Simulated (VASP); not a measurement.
# CoO: structure and properties in VASP

Wanted: the relaxed cell of CoO and its properties. The steps: magnetic order: ferromagnetic, magnetic order: antiferromagnetic, q = (0, 0, 1/2), magnetic order: antiferromagnetic, q = (1/2, 1/2, 0), the orders side by side, full relaxation (r2SCAN), second relaxation, density, ELF and potential (r2SCAN), band structure (r2SCAN), density of states (r2SCAN), zone-centre phonons (r2SCAN) and independent-particle dielectric function (r2SCAN). The start is a cell from a database of measured crystal structures.

Program: VASP 6.6.1. Level of theory: r2SCAN, spin-polarised from a ferromagnetic start (one magnetic atom a cell); plane waves and PAW (Co, O), in the first sound run; inputs show where later runs differ. Results are calculated unless marked as measured.

Most raw output is cut from this account.

### 1. Set-up

It takes space group Fm-3m (No. 225, cubic). The conventional cell has a = 4.263 Å, b = 4.263 Å, c = 4.263 Å, α = 90.00°, β = 90.00°, γ = 90.00°. Nearest to Co lie 6 O at 2.13 Å. Nearest to O lie 6 Co at 2.13 Å. Farther neighbours and most contacts between anions are not listed.

Coordinates:

```
Co O
1.0
     0.00000    2.13150    2.13150
     2.13150    0.00000    2.13150
     2.13150    2.13150    0.00000
Co O
1 1
Direct
  0.00000 0.00000 0.00000
  0.50000 0.50000 0.50000
```

### 2. Magnetic order: ferromagnetic

The properties of a magnet depend on its order, so a few collinear patterns are compared first on the cell as listed, beginning with all moments parallel. r2SCAN adds the kinetic-energy density, costs more than a GGA and is run with LASPH.

File INCAR:

```
SYSTEM = CoO
PREC = Accurate
ENCUT = 520
EDIFF = 1E-06
NELM = 100
ISMEAR = 0
SIGMA = 0.05
LREAL = .FALSE.
ALGO = Normal
METAGGA = R2SCAN
LASPH = .TRUE.
NBANDS = 16
ISPIN = 2
MAGMOM = 2 0
LMAXMIX = 4
LORBIT = 11
LWAVE = .FALSE.
LCHARG = .FALSE.
KPAR = 4
ISIF = 2
```

File POSCAR:

```
CoO
1.0
    0.0000000000      2.1315000000      2.1315000000
    2.1315000000      0.0000000000      2.1315000000
    2.1315000000      2.1315000000      0.0000000000
Co O
1 1
Direct
    0.0000000000      0.0000000000      0.0000000000
    0.5000000000      0.5000000000      0.5000000000
```

File KPOINTS:

```
Automatic mesh
0
Gamma
9 9 9
0 0 0
```

The projector-augmented-wave data sets are Co and O (PBE family, release 64).

Started as:

```bash
$ mpirun -np 4 vasp_std
```

Elapsed: 27 s, on 4 MPI ranks of Intel Xeon Platinum 8259CL at 2.50GHz (Skylake/Cascade Lake), shared host; peak memory 0.6 GiB.

The k-mesh is coarse for a metal. The PAW data sets were made with PBE, which is usual practice but a small mismatch for other functionals. At this level the cell is under a tension of 7.6 GPa, so at these settings it is away from equilibrium. Oxides and halides of Co are often magnetic insulators, and a metal at this level, without U or exact exchange, may be an artefact.

Numbers from this step:

* electronic steps: 16
* electrons: 15
* bands: 16
* irreducible k points: 35
* symmetry operations: 48
* free energy (TOTEN): -21.05 eV
* energy at zero smearing: -21.05 eV
* Fermi energy: 7.745 eV
* pressure: -7.571 GPa
* moment of the cell, from the last line of the log: 3.000 μB
* metallic: yes

Spin moment in the PAW sphere by atom:

```tsv
atom	spin moment in the PAW sphere (μB)
Co1	2.69
O2	0.29
```

The run ends ferromagnetic with a largest moment of 2.69 μB, and the mesh shows no gap.

### 3. Magnetic order: antiferromagnetic, q = (0, 0, 1/2)

This step: r2SCAN, spin-polarised from an antiferromagnetic start; plane waves and PAW (Co, O) (VASP 6.6.1).

System of this step: CoO. Symmetry: Fm-3m, No. 225, cubic system. Conventional cell: a = 4.263 Å, b = 4.263 Å, c = 4.263 Å, α = 90.00°, β = 90.00°, γ = 90.00°. Nearest to Co lie 6 O at 2.13 Å. Nearest to O lie 6 Co at 2.13 Å. Farther neighbours and most contacts between anions are not listed.

Next, a pattern with opposite moments, which needs a doubled cell; q is given in the reciprocal vectors of the primitive cell.

INCAR, as its differences from that of step 2:

```diff
@@ -11,5 +11,5 @@
 LASPH = .TRUE.
-NBANDS = 16
+NBANDS = 23
 ISPIN = 2
-MAGMOM = 2 0
+MAGMOM = 2 -2 0 0
 LMAXMIX = 4
```

File POSCAR:

```
CoO
1.0
    0.0000000000      2.1315000000      2.1315000000
    2.1315000000      0.0000000000      2.1315000000
    4.2630000000      4.2630000000      0.0000000000
Co O
2 2
Direct
    0.0000000000      0.0000000000      0.0000000000
    0.0000000000      0.0000000000      0.5000000000
    0.5000000000      0.5000000000      0.2500000000
    0.5000000000      0.5000000000      0.7500000000
```

KPOINTS is that of step 2.

Started as:

```bash
$ mpirun -np 4 vasp_std
```

The job ended after 2.5 min (4 MPI ranks; peak memory 1.1 GiB; 9.8 min of CPU time).

The gap is read on the k-mesh alone, so it is an upper bound where the band edges lie off the mesh. At this level the cell is under a tension of 4.6 GPa, so at these settings it is away from equilibrium.

Numbers from this step:

| Item | Value |
| --- | --- |
| electronic steps | 19 |
| electrons | 30 |
| bands | 23 |
| irreducible k points | 85 |
| symmetry operations | 12 |
| free energy (TOTEN) | -42.82 eV |
| Fermi energy | 7.845 eV |
| pressure | -4.575 GPa |
| metallic | no |
| valence top at k | 0.4444, 0, 0 |
| conduction bottom at k | 0, 0, 0.4444 |
| least direct gap at k | 0.4444, 0, 0 |
| gap on the k-mesh | 0.9214 eV |
| least direct gap on the k-mesh | 1.424 eV |

Spin moment in the PAW sphere by atom:

```tsv
atom	spin moment in the PAW sphere (μB)
Co1	2.59
Co2	-2.59
O3	0.00
O4	0.00
```

The energy lies -181.2 meV an atom from the first pattern. The run ends antiferromagnetic with a largest moment of 2.59 μB, and the mesh shows a gap of 0.92 eV.

### 4. Magnetic order: antiferromagnetic, q = (1/2, 1/2, 0)

INCAR is that of step 3.

File POSCAR:

```
CoO
1.0
    2.1315000000      2.1315000000      0.0000000000
   -2.1315000000      2.1315000000      0.0000000000
    0.0000000000      0.0000000000      4.2630000000
Co O
2 2
Direct
    0.0000000000      0.0000000000      0.0000000000
    0.5000000000      0.5000000000      0.5000000000
    0.0000000000      0.0000000000      0.5000000000
    0.5000000000      0.5000000000      0.0000000000
```

File KPOINTS:

```
Automatic mesh
0
Gamma
7 7 5
0 0 0
```

Started as:

```bash
$ mpirun -np 4 vasp_std
```

Run time: 49 s. Hardware: 4 MPI ranks; peak memory 0.74 GiB; 3.2 min of CPU time.

At this level the cell is under a tension of 4.3 GPa, so at these settings it is away from equilibrium.

Numbers from this step:

```
irreducible k points    : 30
symmetry operations     : 16
free energy (TOTEN)     : -42.20 eV
energy at zero smearing : -42.20 eV
Fermi energy            : 7.683 eV
pressure                : -4.305 GPa
metallic                : yes
```

Spin moment in the PAW sphere by atom:

```tsv
atom	spin moment in the PAW sphere (μB)
Co1	2.62
Co2	-2.62
O3	-0.16
O4	0.16
```

The energy lies -26.9 meV an atom from the first pattern. The run ends antiferromagnetic with a largest moment of 2.62 μB, and the mesh shows no gap.

### 5. The orders side by side

This step: collinear orders at r2SCAN; plane waves and PAW (VASP 6.6.1).

This step runs nothing: it gathers the runs above.

Patterns, by row:

```tsv
start	atoms	energy less that of the first (meV/atom)	largest site moment (μB)	end state
ferromagnetic	2	0	2.69	ferromagnetic
antiferromagnetic, q = (0, 0, 1/2)	4	-181.2	2.59	antiferromagnetic
antiferromagnetic, q = (1/2, 1/2, 0)	4	-26.9	2.62	antiferromagnetic
```

The session goes on in the lowest magnetic state found: antiferromagnetic, q = (0, 0, 1/2). The next one lies 154.4 meV an atom higher.

### 6. Full relaxation (r2SCAN)

This step: r2SCAN, spin-polarised from an antiferromagnetic start; plane waves and PAW (Co, O) (VASP 6.6.1).

The start need not lie at this functional's minimum. ISIF = 3 frees volume, shape and positions, and EDIFFG sets the threshold on forces and stress at which the search stops.

INCAR, as its differences from that of step 4:

```diff
@@ -13,3 +13,3 @@
 ISPIN = 2
-MAGMOM = 2 -2 0 0
+MAGMOM = 2.59 -2.59 0 0
 LMAXMIX = 4
@@ -19,2 +19,5 @@
 KPAR = 4
-ISIF = 2
+IBRION = 2
+NSW = 60
+ISIF = 3
+EDIFFG = -0.01
```

File POSCAR:

```
CoO
1.0
    0.0000000000      2.1315000000      2.1315000000
    2.1315000000      0.0000000000      2.1315000000
    4.2630000000      4.2630000000      0.0000000000
Co O
2 2
Direct
    0.0000000000      0.0000000000      0.0000000000
    0.0000000000      0.0000000000      0.5000000000
    0.5000000000      0.5000000000      0.2500000000
    0.5000000000      0.5000000000      0.7500000000
```

File KPOINTS:

```
Automatic mesh
0
Gamma
11 11 11
0 0 0
```

Started as:

```bash
$ mpirun -np 4 vasp_std
```

Run time: 8.1 min. Hardware: 4 MPI ranks; peak memory 1.4 GiB.

The magnetic order is the lowest of the few collinear ones that converged above; longer or canted patterns were not tried. The cell is doubled for it, so bands and modes from the zone boundary of the chemical cell fold onto Γ and the labels are those of the larger cell. The run keeps the 12 symmetry operations of its start, so it cannot find a distortion of lower symmetry.

Step by step:

```tsv
step	energy less that of the first step (eV)	largest force (eV/Å)	pressure (GPa)	volume (Å³)
1	0.0000	0.0000	-4.61	38.74
2	-0.0071	0.0000	3.43	37.20
3	-0.0137	0.0000	-0.02	37.81
```

```tsv
cell as run	before	after	change
a (Å)	3.014	2.992	-0.8 %
b (Å)	3.014	2.992	-0.8 %
c (Å)	6.029	5.978	-0.8 %
α (°)	60.00	59.97	-0.1 %
β (°)	60.00	59.97	-0.1 %
volume (Å³/atom)	9.68	9.45	-2.4 %
```

The relaxed structure:

```xyz
4
Lattice="0.0000 2.1155 2.1155 2.1155 0.0000 2.1155 4.2268 4.2268 0.0041" Properties=species:S:1:pos:R:3 pbc="T T T"
Co    0.0000    0.0000    0.0000
Co    2.1134    2.1134    0.0020
O     2.1144    2.1144    2.1165
O     4.2279    4.2279    2.1185
```

Numbers from this step:

```yaml
irreducible_k_points: 146
symmetry_operations: 12
free_energy_toten: -42.83 eV
fermi_energy: 8.241 eV
pressure: -0.01512 GPa
metallic: no
valence_top_at_k: 0.4545, 0, 0
conduction_bottom_at_k: 0, 0, 0.4545
least_direct_gap_at_k: 0.4545, 0, 0
scf_cycles_over_all_ionic_steps: 36
gap_on_the_k_mesh: 0.8646 eV
least_direct_gap_on_the_k_mesh: 1.398 eV
```

Spin moment in the PAW sphere by atom:

```tsv
atom	spin moment in the PAW sphere (μB)
Co1	2.58
Co2	-2.58
O3	0.00
O4	0.00
```

It ends with forces that vanish by symmetry and a pressure of -0.02 GPa.

### 7. Second relaxation

The basis stayed that of the start cell while the cell moved. A rerun from the cell reached resets it; the error of the finite cutoff stays.

INCAR is that of step 6.

File POSCAR:

```
CoO
1.0
    0.0000000000      2.1154580699      2.1154580699
    2.1154580699      0.0000000000      2.1154580699
    4.2268449473      4.2268449473      0.0040711926
Co O
2 2
Direct
    0.0000000000      0.0000000000      0.0000000000
    0.0000000000      0.0000000000      0.5000000000
    0.5000000000      0.5000000000      0.2500000000
    0.5000000000      0.5000000000      0.7500000000
```

KPOINTS is that of step 6.

Started as:

```bash
$ mpirun -np 4 vasp_std
```

The job ended after 3.9 min (4 MPI ranks; peak memory 1.3 GiB; 15 min of CPU time).

Little changed from the start: no atom moved by 0.005 Å and no cell edge by 0.1 %.

Numbers from this step:

- pressure: 0.1161 GPa
- SCF cycles over all ionic steps: 17
- gap on the k-mesh: 0.8624 eV
- least direct gap on the k-mesh: 1.396 eV

It ends with forces that vanish by symmetry and a pressure of 0.12 GPa. The volume moved by under 0.01 %: the run met its threshold at the first step.

### 8. Density, ELF and potential (r2SCAN)

The relaxed cell gets a fresh self-consistent run, on a basis set for its own volume, to fix the density and to check the remaining stress.

INCAR, as its differences from that of step 7:

```diff
@@ -17,7 +17,5 @@
 LWAVE = .FALSE.
-LCHARG = .FALSE.
-KPAR = 4
-IBRION = 2
-NSW = 60
-ISIF = 3
-EDIFFG = -0.01
+LCHARG = .TRUE.
+ISIF = 2
+LELF = .TRUE.
+LVHAR = .TRUE.
```

POSCAR is that of step 7.

KPOINTS is that of step 7.

Started as:

```bash
$ mpirun -np 4 vasp_std
```

The job ended after 4.8 min (4 MPI ranks; peak memory 0.78 GiB).

With spin, VASP writes an ELF for each channel.

Numbers from this step:

* electronic steps: 20
* bands: 24
* Fermi energy: 8.225 eV
* pressure: -0.003780 GPa
* gap on the k-mesh: 0.8643 eV
* least direct gap on the k-mesh: 1.398 eV

Valence electrons inside each PAW sphere by angular momentum. Sphere charges, by row:

```tsv
atom	s (e)	p (e)	d (e)	tot (e)
Co1	0.301	0.379	7.132	7.813
Co2	0.301	0.379	7.132	7.813
O3	1.561	3.481	0	5.042
O4	1.561	3.481	0	5.042
```

Spin density in the ac plane at fractional y = 0.000, with atoms of Co within 0.2 Å of it.

Values in e/Å³, 24 rows by 15 columns, each cell a mean:
```
 3.1  3.3  2.3  1.1  0.4  0.1  0.0  0.0  0.0  0.0  0.0  0.1  0.4  1.0  2.1
 1.6  2.3  1.9  0.9  0.3  0.1  0.0  0.0  0.0  0.0  0.0  0.0  0.0  0.2  0.7
 0.4  1.0  1.1  0.7  0.2  0.0  0.0  0.0  0.0  0.0  0.0  0.0  0.0  0.0  0.1
 0.1  0.2  0.3  0.3  0.1  0.0  0.0  0.0  0.0  0.0  0.0  0.0  0.0  0.0  0.0
 0.0  0.0  0.0  0.1  0.0  0.0  0.0  0.0  0.0  0.0  0.0  0.0  0.0  0.0  0.0
 0.0  0.0  0.0  0.0  0.0  0.0  0.0  0.0  0.0  0.0  0.0  0.0  0.0  0.0  0.0
 0.0  0.0  0.0  0.0  0.0  0.0  0.0  0.0  0.0  0.0  0.0  0.0  0.0  0.0  0.0
 0.0  0.0  0.0  0.0  0.0  0.0  0.0  0.0  0.0  0.0  0.0 -0.1 -0.2 -0.2 -0.1
-0.3  0.0  0.0  0.0  0.0  0.0  0.0  0.0  0.0  0.0  0.0 -0.2 -0.6 -1.0 -0.8
-1.3 -0.5 -0.1  0.0  0.0  0.0  0.0  0.0  0.0  0.0  0.0 -0.2 -0.9 -1.8 -2.0
-2.9 -1.8 -0.8 -0.3 -0.1  0.0  0.0  0.0  0.0  0.0 -0.1 -0.4 -1.1 -2.2 -3.1
-3.8 -3.1 -1.9 -0.9 -0.2  0.0  0.0  0.0  0.0  0.0 -0.1 -0.3 -1.0 -2.2 -3.3
-3.1 -3.3 -2.3 -1.1 -0.4 -0.1  0.0  0.0  0.0  0.0  0.0 -0.1 -0.4 -1.0 -2.1
-1.6 -2.3 -1.9 -0.9 -0.3 -0.1  0.0  0.0  0.0  0.0  0.0  0.0  0.0 -0.2 -0.7
-0.4 -1.0 -1.1 -0.7 -0.2  0.0  0.0  0.0  0.0  0.0  0.0  0.0  0.0  0.0 -0.1
-0.1 -0.2 -0.3 -0.3 -0.1  0.0  0.0  0.0  0.0  0.0  0.0  0.0  0.0  0.0  0.0
 0.0  0.0  0.0 -0.1  0.0  0.0  0.0  0.0  0.0  0.0  0.0  0.0  0.0  0.0  0.0
 0.0  0.0  0.0  0.0  0.0  0.0  0.0  0.0  0.0  0.0  0.0  0.0  0.0  0.0  0.0
 0.0  0.0  0.0  0.0  0.0  0.0  0.0  0.0  0.0  0.0  0.0  0.0  0.0  0.0  0.0
 0.0  0.0  0.0  0.0  0.0  0.0  0.0  0.0  0.0  0.0  0.0  0.1  0.2  0.2  0.1
 0.3  0.0  0.0  0.0  0.0  0.0  0.0  0.0  0.0  0.0  0.0  0.2  0.6  1.0  0.8
 1.3  0.5  0.1  0.0  0.0  0.0  0.0  0.0  0.0  0.0  0.0  0.2  0.9  1.8  2.0
 2.9  1.8  0.8  0.3  0.1  0.0  0.0  0.0  0.0  0.0  0.1  0.4  1.1  2.2  3.1
 3.8  3.1  1.9  0.9  0.2  0.0  0.0  0.0  0.0  0.0  0.1  0.3  1.0  2.2  3.3
```
Columns run along a (3.0 Å), rows up along c (6.0 Å). Atoms in or near the plane, at fractional coordinates: Co at (0.00, 0.00), Co at (0.00, 0.50).

Electrostatic potential energy in the ac plane at fractional y = 0.000, with atoms of Co within 0.2 Å of it. With pseudopotentials it is smooth inside the atoms' cores, unlike the true potential.

Ten even steps from '_' (-98 eV) to '@' (2 eV):
```
____..==##%%@@@@@@@@@@%%##==..
..__..==##%%@@@@@@@@@@@@%%##==
++====++##%%@@@@@@@@@@@@@@%%##
%%######%%%%@@@@@@@@@@@@@@@@%%
@@%%%%%%%%@@@@@@@@@@@@@@@@@@@@
@@@@@@@@@@@@@@@@@@@@@@@@@@@@@@
@@@@@@@@@@@@@@@@@@@@@@@@@@@@@@
@@@@@@@@@@@@@@@@@@@@@@@@@@@@@@
@@@@@@@@@@@@@@@@@@@@@@@@@@@@@@
@@@@@@@@@@@@@@@@@@@@@@%%%%%%%%
%%%%@@@@@@@@@@@@@@@@%%%%######
++##%%@@@@@@@@@@@@@@%%##++====
..==##%%@@@@@@@@@@@@%%##==..__
__..==##%%@@@@@@@@@@%%##==..__
____..++%%@@@@@@@@@@@@%%++..__
____..==##%%@@@@@@@@@@%%##==..
..__..==##%%@@@@@@@@@@@@%%##==
++====++##%%@@@@@@@@@@@@@@%%##
%%######%%%%@@@@@@@@@@@@@@@@%%
@@%%%%%%%%@@@@@@@@@@@@@@@@@@@@
@@@@@@@@@@@@@@@@@@@@@@@@@@@@@@
@@@@@@@@@@@@@@@@@@@@@@@@@@@@@@
@@@@@@@@@@@@@@@@@@@@@@@@@@@@@@
@@@@@@@@@@@@@@@@@@@@@@@@@@@@@@
@@@@@@@@@@@@@@@@@@@@@@%%%%%%%%
%%%%@@@@@@@@@@@@@@@@%%%%######
++##%%@@@@@@@@@@@@@@%%##++====
..==##%%@@@@@@@@@@@@%%##==..__
__..==##%%@@@@@@@@@@%%##==..__
____..++%%@@@@@@@@@@@@%%++..__
```
Columns run along a (3.0 Å; values clipped at the 3rd and 97th percentile), rows up along c (6.0 Å). Atoms in or near the plane, at fractional coordinates: Co at (0.00, 0.00), Co at (0.00, 0.50).

ELF of up spins in the ac plane at fractional y = 0.000, with atoms of Co within 0.2 Å of it. It is the smooth field of the valence electrons, not physical close to the nuclei.

Ten even steps from '_' (0.00) to '@' (0.27):
```
______..--==--::::::--==--..__
______::**##==--------==##**::
--____--@@@@++--======--++@@@@
##--..--##@@**====****====**@@
**==::::==**======******==--==
----::::::--------++****++----
::------------::----==++==----
::----==++==----::------------
------++****++--------::::::--
**==--==******======**==::::==
##@@**====****====**@@##--..--
--@@@@++--======--++@@@@--____
__::**##==--------==##**::____
____..--==--::::::--==--..____
______..----::::::::----..____
______..--==--::::::--==--..__
______::**##==--------==##**::
--____--@@@@++--======--++@@@@
##--..--##@@**====****====**@@
**==::::==**======******==--==
----::::::--------++****++----
::------------::----==++==----
::----==++==----::------------
------++****++--------::::::--
**==--==******======**==::::==
##@@**====****====**@@##--..--
--@@@@++--======--++@@@@--____
__::**##==--------==##**::____
____..--==--::::::--==--..____
______..----::::::::----..____
```
Columns run along a (3.0 Å), rows up along c (6.0 Å). Atoms in or near the plane, at fractional coordinates: Co at (0.00, 0.00), Co at (0.00, 0.50).

In this run the pressure is 0.00 GPa, small enough to go on.

### 9. Band structure (r2SCAN)

The mesh alone shows little of the dispersion and can miss band extrema, so KPOINTS_OPT adds a path through the symmetry points after the self-consistent cycle.

File INCAR:

```
SYSTEM = CoO
PREC = Accurate
ENCUT = 520
EDIFF = 1E-06
NELM = 100
ISMEAR = 0
SIGMA = 0.05
LREAL = .FALSE.
ALGO = Normal
METAGGA = R2SCAN
LASPH = .TRUE.
NBANDS = 31
ISPIN = 2
MAGMOM = 2.584 -2.584 0 0
LMAXMIX = 4
LORBIT = 11
LWAVE = .FALSE.
LCHARG = .FALSE.
KPAR = 4
```

POSCAR is that of step 8.

KPOINTS is that of step 8.

File KPOINTS_OPT:

```
Line mode
16
Line-mode
Reciprocal
  0.00000000   0.00000000   0.00000000 GAMMA
  0.00000000   0.50000000   0.50000000 L

  0.00000000   0.50000000   0.50000000 L
 -0.37512054   0.31243973   0.12487946 B1

 -0.31243973   0.31243973   0.50000000 B
  0.00000000   0.00000000   0.50000000 Z

  0.00000000   0.00000000   0.50000000 Z
  0.00000000   0.00000000   0.00000000 GAMMA

  0.00000000   0.00000000   0.00000000 GAMMA
 -0.34378014   0.34378014   0.00000000 X

 -0.34378014   0.31243973   0.31243973 Q
 -0.50000000   0.00000000   0.00000000 F

 -0.50000000   0.00000000   0.00000000 F
 -0.46865959   0.00000000   0.18756027 P1

 -0.46865959   0.00000000   0.18756027 P1
  0.00000000   0.00000000   0.50000000 Z

  0.00000000   0.50000000   0.50000000 L
  0.00000000   0.46865959   0.81243973 P
```

Started as:

```bash
$ mpirun -np 4 vasp_std
```

Elapsed: 6.9 min, on 4 MPI ranks; peak memory 2.1 GiB; 28 min of CPU time.

Within 0.02 Å the cell has space group Fm-3m; at a tight tolerance the distortion that goes with the magnetic order makes it R-3m.

Numbers from this step:

```
electronic steps                  : 18
bands                             : 31
Fermi energy                      : 8.206 eV
pressure                          : 0.07560 GPa
least gap on mesh and path        : 0.8497 eV
least direct gap on mesh and path : 1.398 eV
valence top at k                  : -0.5, 0, 0
conduction bottom at k            : 0, 0, 0.5
```

Both spin channels agree. Electronic bands along the path, in eV, zero at the valence-band top; v1 is the highest filled band, c1 the lowest empty one:

```tsv
point	v4	v3	v2	v1	c1	c2	c3	c4
Γ	-1.92	-1.92	-0.91	-0.91	1.08	2.00	2.92	2.92
0.47 of the way	-1.55	-1.53	-0.85	-0.52	1.17	2.38	2.75	4.79
L	-1.48	-1.05	-1.01	-0.15	1.38	2.61	2.72	7.99
0.47 of the way	-1.51	-1.51	-0.57	-0.25	1.33	2.56	2.80	8.81
B1	-1.56	-1.25	-0.45	-0.26	1.28	2.68	2.72	9.03
jump to B	-1.56	-1.25	-0.45	-0.26	1.28	2.68	2.72	9.03
0.47 of the way	-1.91	-1.42	-0.52	-0.48	1.27	2.28	2.63	7.03
Z	-1.03	-1.03	-0.90	-0.90	0.85	2.62	2.62	4.54
0.47 of the way	-1.27	-1.27	-0.98	-0.97	0.95	2.76	2.76	3.11
Γ	-1.92	-1.92	-0.91	-0.91	1.08	2.00	2.92	2.92
0.47 of the way	-1.84	-1.39	-0.61	-0.51	1.20	2.45	2.79	5.26
X	-1.57	-1.28	-0.43	-0.27	1.28	2.70	2.72	9.29
jump to Q	-1.57	-1.28	-0.43	-0.27	1.28	2.70	2.72	9.29
0.53 of the way	-1.40	-1.40	-0.63	-0.07	1.35	2.66	3.04	6.99
F	-1.55	-1.39	-0.71	0.00	1.40	2.95	3.14	5.99
0.47 of the way	-1.53	-1.40	-0.72	-0.01	1.40	2.94	3.08	6.12
P1	-1.47	-1.45	-0.76	-0.04	1.39	2.90	2.92	6.57
0.47 of the way	-1.84	-1.78	-0.76	-0.34	1.22	2.12	2.86	6.46
Z	-1.03	-1.03	-0.90	-0.90	0.85	2.62	2.62	4.54
jump to L	-1.48	-1.05	-1.01	-0.15	1.38	2.61	2.72	7.99
0.53 of the way	-1.49	-1.23	-0.90	-0.10	1.39	2.73	2.78	7.47
P	-1.47	-1.45	-0.76	-0.04	1.39	2.90	2.92	6.57
```

Of the projections kept (Co, O), the largest for each band there; the rest of the weight can lie on other orbitals:

```tsv
point	v4	v3	v2	v1	c1	c2	c3	c4
Γ	Co 0.77	Co 0.77	Co 0.99	Co 0.99	Co 0.94	Co 0.63	Co 0.80	Co 0.80
L	Co 0.72	Co 0.67	Co 0.92	Co 0.94	Co 0.97	Co 0.91	Co 0.90	Co 0.65
B1	Co 0.79	Co 0.73	Co 0.93	Co 0.91	Co 0.98	Co 0.91	Co 0.90	Co 0.76
B	Co 0.79	Co 0.73	Co 0.93	Co 0.91	Co 0.98	Co 0.91	Co 0.90	Co 0.76
Z	Co 1.00	Co 1.00	Co 0.51	Co 0.51	Co 0.94	Co 0.84	Co 0.84	Co 0.51
Γ	Co 0.77	Co 0.77	Co 0.99	Co 0.99	Co 0.94	Co 0.63	Co 0.80	Co 0.80
```

The path finds the gap of the mesh within 0.02 eV, so the mesh comes close to both band edges.

(Part 1 of 2 ends here.)

[Lines on the potential files, build, host, timing and source positions are cut from VASP's logs without a mark.]

[Logs are printed without paths, hosts, clocks, repeated set-up lines and the standing remarks that a program may print on its own settings, such as how far it seeks lower states.]

[Hosts, paths, dates, database ids (printed as entryN), source tags and the programs' standing remarks are cut or masked in the printed files.]

[A measured line is paired with the nearest computed mode of its activity, which favours agreement.]

[In band tables of VASP the shares of atoms and orbitals are scaled to a sum of 1 inside the atoms' spheres.]
